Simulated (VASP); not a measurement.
**CrGe (space group P2_13): computed properties**

All values below come from r2SCAN meta-GGA, VASP's PBE PAW potentials (set 64) (plane waves; VASP 6.6.1).

```
Item                                                                  Result
----------------------------------  ----------------------------------------
space group                                                      P2_13 (198)
cell                                 a = b = c = 4.798 Å, α = β = γ = 90.00°
volume per atom                                                13.81 Å³/atom
band gap (over mesh and band path)  none (metal, semimetal or under 0.01 eV)
cell moment                                                          7.75 μB
density                                                           7.49 g/cm³
```

```yaml
crystal:
  lattice:
    - [4.79819, 0.00000, 0.00000]
    - [0.00000, 4.79819, 0.00000]
    - [0.00000, 0.00000, 4.79819]
  atoms:
    - { symbol: Cr, position: [0.13791, 0.13791, 0.13791] }
    - { symbol: Cr, position: [0.36209, 0.86209, 0.63791] }
    - { symbol: Cr, position: [0.63791, 0.36209, 0.86209] }
    - { symbol: Cr, position: [0.86209, 0.63791, 0.36209] }
    - { symbol: Ge, position: [0.84107, 0.84107, 0.84107] }
    - { symbol: Ge, position: [0.65893, 0.15893, 0.34107] }
    - { symbol: Ge, position: [0.34107, 0.65893, 0.15893] }
    - { symbol: Ge, position: [0.15893, 0.34107, 0.65893] }
```

The run started ferromagnetic and stayed so, with about 2 μB on each Cr; no other magnetic order is shown here. Real CrGe is a paramagnet without long-range magnetic order, so the ordered moment is r2SCAN's result, not a measured property.

The structure comes from a computed database's CrGe entry (P2_13); how it stands against other phases isn't given here. It was relaxed first. Symmetry was kept, so distortions that lower it aren't found.
